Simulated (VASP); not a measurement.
A 71-atom supercell of GaN (wurtzite) holds Si on the Ga site with a neighbouring N vacancy in charge state -1. It is relaxed twice, with the total moment held at 1 and at 3 μB. All values below come from HSE06 screened hybrid, VASP's PBE PAW potentials (set 64) (plane waves; VASP). Numerical set-up: PREC = Normal, LREAL = Auto, ISYM = 0, NELECT = 285.0, EDIFF = 1E-5, 400 eV cut-off, 1×1×1 Γ-centred mesh, Gaussian smearing of 0.050 eV, potentials Ga N Si.

The cell is charged, with a uniform compensating background. The supercell is sampled at Γ alone, which is coarse: total energies, pressure and levels can be off, energies of defects by several tenths of an eV.

Task: Which spin state lies lower, and by how much?

Result: The state with 1 μB lies lower, by 0.36 eV.

The cell is a supercell with a defect, built from GaN (wurtzite). The atoms of each spin state were relaxed in PBE, and the HSE06 energies are single points on those geometries.
